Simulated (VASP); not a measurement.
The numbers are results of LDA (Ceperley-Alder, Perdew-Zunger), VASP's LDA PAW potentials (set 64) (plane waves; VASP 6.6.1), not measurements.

VASP ran on this input.

### INCAR
```
SYSTEM = CdTe
PREC = Accurate
ENCUT = 500
EDIFF = 1E-6
NELM = 100
ALGO = Normal
LREAL = .FALSE.
LASPH = .TRUE.
ISMEAR = 0
SIGMA = 0.05
LMAXMIX = 4
LWAVE = .FALSE.
LCHARG = .FALSE.
IBRION = 2
ISIF = 3
NSW = 30
EDIFFG = -0.01
LATTICE_CONSTRAINTS = .FALSE. .FALSE. .TRUE.
```

**POSCAR**
```
CdTe
1.0
  4.6695282013   0.0000000000   0.0000000000
  0.0000000000   4.6695282013   0.0000000000
  0.0000000000   0.0000000000   6.1591689969
Cd Te
2 2
direct
  0.0000000000   0.0000000000   0.0000000000
  0.5000000000   0.5000000000   0.5000000000
  0.5000000000   0.0000000000   0.2500000000
  0.0000000000   0.5000000000   0.7500000000
```

**KPOINTS**
```
Automatic
0
G
5 5 4
0 0 0
```

POTCAR, in this order: Cd Te (LDA.64 set). Program: vasp_std.

Output

OSZICAR:
```
       N       E                     dE             d eps       ncg     rms          rms(c)
DAV:   1     0.229978654406E+03    0.22998E+03   -0.16198E+04   792   0.138E+03
DAV:   2    -0.101971132474E+00   -0.23008E+03   -0.22566E+03   876   0.332E+02
DAV:   3    -0.123924599308E+02   -0.12290E+02   -0.12259E+02   942   0.784E+01
DAV:   4    -0.125532937530E+02   -0.16083E+00   -0.16079E+00  1012   0.803E+00
DAV:   5    -0.125555792978E+02   -0.22855E-02   -0.22855E-02   944   0.895E-01    0.845E+00
DAV:   6    -0.121101952399E+02    0.44538E+00   -0.10727E+00   894   0.112E+01    0.663E+00
DAV:   7    -0.120703955721E+02    0.39800E-01   -0.35303E-01   840   0.331E+00    0.228E+00
DAV:   8    -0.120655564699E+02    0.48391E-02   -0.33974E-02   852   0.215E+00    0.764E-01
DAV:   9    -0.120651523642E+02    0.40411E-03   -0.35465E-03   864   0.636E-01    0.215E-01
DAV:  10    -0.120650250437E+02    0.12732E-03   -0.51073E-04   882   0.218E-01    0.753E-02
DAV:  11    -0.120650243389E+02    0.70478E-06   -0.22292E-04   834   0.141E-01    0.235E-02
DAV:  12    -0.120650214817E+02    0.28572E-05   -0.24991E-05   858   0.541E-02    0.159E-02
DAV:  13    -0.120650220804E+02   -0.59865E-06   -0.42551E-06   838   0.110E-02
   1 F= -.12065022E+02 E0= -.12065022E+02  d E =-.120650E+02
```

OUTCAR:
```
------------------------ aborting loop because EDIFF is reached ----------------------------------------
  FORCE on cell =-STRESS in cart. coord.  units (eV):
  Direction    XX          YY          ZZ          XY          YZ          ZX
  --------------------------------------------------------------------------------------
  Total       -0.9065706     -0.9065706     -0.0078593      0.0000000      0.0000000      0.0000000
  in kB      -10.8154376    -10.8154376     -0.0937623      0.0000000      0.0000000      0.0000000
  external PRESSURE =      -7.2415458 kB  Pullay stress =       0.0000000 kB
  volume of cell :      134.30
      direct lattice vectors                 reciprocal lattice vectors
     4.669528201  0.000000000  0.000000000     0.214154398  0.000000000  0.000000000
     0.000000000  4.669528201  0.000000000     0.000000000  0.214154398  0.000000000
     0.000000000  0.000000000  6.159168997     0.000000000  0.000000000  0.162359565
  FREE ENERGIE OF THE ION-ELECTRON SYSTEM (eV)
  ---------------------------------------------------
  free  energy   TOTEN  =       -12.0650220804 eV

  energy  without entropy=      -12.0650220804  energy(sigma->0) =      -12.06502208

 reached required accuracy - stopping structural energy minimisation
```
(Selected blocks of OUTCAR.)

The compound is CdTe in the zinc blende structure. This cell is a film held at an in-plane strain of +3 % and +3 %.
